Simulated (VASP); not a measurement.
**YS: equation of state with PBE**

The system is YS.

```
CELL_PARAMETERS angstrom
0.00000 3.06011 3.06011
3.06011 0.00000 3.06011
3.06011 3.06011 0.00000
ATOMIC_POSITIONS crystal
Y 0.50000 0.50000 0.50000
S 0.75000 0.75000 0.75000
```

The cell was built by a generator and needn't be a form met in nature.

```json
{
  "Program": "VASP 6.6.1",
  "Task": "equation of state",
  "Functional": "PBE",
  "Potentials or basis": "VASP PAW PBE potentials, release 64 (Y_sv, S)",
  "Cutoff": "520 eV",
  "k mesh": "8 × 8 × 8",
  "Occupations": "fermi-dirac, width 0.05 eV",
  "Spin": "no spin polarisation"
}
```

The equilibrium volume is 28.63 Å³/atom. The bulk modulus is 60 GPa and the pressure derivative of the bulk modulus is 4.6.

Energy against volume, from the lowest point:
```tsv
volume (Å³/atom)	energy (meV/atom)
26.936	20.99
27.509	8.81
28.083	2.01
28.656	0.00
29.229	2.27
29.802	8.36
30.375	17.90
```

All runs of the series together: 3.5 min on 1 thread of Intel(R) Xeon(R) Platinum 8488C (Sapphire Rapids), on a shared host.
